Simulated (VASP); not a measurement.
NbSiO4:

```
Nb Si O
1.0
     4.60000    0.00000    0.00000
     0.00000    5.50000    0.00000
    -0.04276    0.00000    4.89981
Nb Si O
2 2 8
Direct
  0.50000 0.33000 0.75000
  0.50000 0.67000 0.25000
  0.00000 0.18000 0.25000
  0.00000 0.82000 0.75000
  0.74000 0.38000 0.11000
  0.26000 0.38000 0.39000
  0.22000 0.11000 0.92000
  0.78000 0.11000 0.58000
  0.26000 0.62000 0.89000
  0.74000 0.62000 0.61000
  0.78000 0.89000 0.08000
  0.22000 0.89000 0.42000
```

The cell was built by a generator and needn't be a form met in nature.

* Program: VASP 6.6.1
* Task: relaxation of cell and atoms
* Functional: PBE
* Potentials or basis: VASP PAW PBE potentials, release 64 (Nb_sv, Si, O)
* Cutoff: 520 eV
* k mesh: 3 × 3 × 3
* Occupations: gaussian, width 0.15 eV
* Spin: no spin polarisation

At the start: pressure -7.1 GPa; volume 10.33 Å³/atom.

Task: How do energy, volume and symmetry change on relaxing?

Result: Over 12 steps the energy falls by 157.8 meV/atom and the volume is 9.79 Å³/atom (-5.3 %); space group P2/c (No. 13, to 0.05 Å).

The path:
| step | energy change (eV) | largest force (eV/Å) | pressure (GPa) | volume (Å³) |
| --- | --- | --- | --- | --- |
| 1 | 0.0000 | 2.4518 | -7.15 | 123.97 |
| 2 | -1.3268 | 2.7534 | 4.64 | 115.87 |
| 3 | -1.3416 | 2.6726 | 3.33 | 116.57 |
| 4 | -1.6345 | 1.6594 | 0.62 | 116.99 |
| 5 | -1.6864 | 1.3655 | 0.71 | 116.87 |
| 6 | -1.8346 | 0.2849 | -0.52 | 117.64 |
| 7 | -1.8348 | 0.2760 | -0.50 | 117.61 |
| 8 | -1.8763 | 0.1848 | 0.34 | 117.27 |
| 9 | -1.8827 | 0.2405 | 0.80 | 117.09 |
| 10 | -1.8887 | 0.2191 | -0.95 | 117.80 |
| 11 | -1.8909 | 0.1064 | -0.24 | 117.56 |
| 12 | -1.8933 | 0.0220 | -0.07 | 117.44 |

Final structure:
```cif
data_structure
_symmetry_space_group_name_H-M 'P 1'
_symmetry_Int_Tables_number 1
_cell_length_a 4.5398
_cell_length_b 5.3943
_cell_length_c 4.7956
_cell_angle_alpha 90.000
_cell_angle_beta 90.168
_cell_angle_gamma 90.000
_cell_volume 117.44
loop_
_atom_site_label
_atom_site_type_symbol
_atom_site_fract_x
_atom_site_fract_y
_atom_site_fract_z
_atom_site_occupancy
Nb1 Nb 0.50000 0.35496 0.75000 1
Nb2 Nb 0.50000 0.64504 0.25000 1
Si1 Si 0.00000 0.13350 0.25000 1
Si2 Si 0.00000 0.86650 0.75000 1
O1 O 0.75584 0.35655 0.11004 1
O2 O 0.24416 0.35655 0.38996 1
O3 O 0.20875 0.11155 0.93066 1
O4 O 0.79125 0.11155 0.56934 1
O5 O 0.24416 0.64345 0.88996 1
O6 O 0.75584 0.64345 0.61004 1
O7 O 0.79125 0.88845 0.06934 1
O8 O 0.20875 0.88845 0.43066 1
```

Caveat: the k mesh is coarse (spacing up to 0.46 Å⁻¹), so the values aren't converged.

Run time: the PBE cell relaxation behind this (12 atoms in its input) took 3.7 min (wall time) on 2 MPI ranks of Intel Xeon Platinum 8259CL (Skylake/Cascade Lake). Command: `mpirun -np 2 vasp_std > vasp.out`. The host was shared with other jobs, which can slow a run.
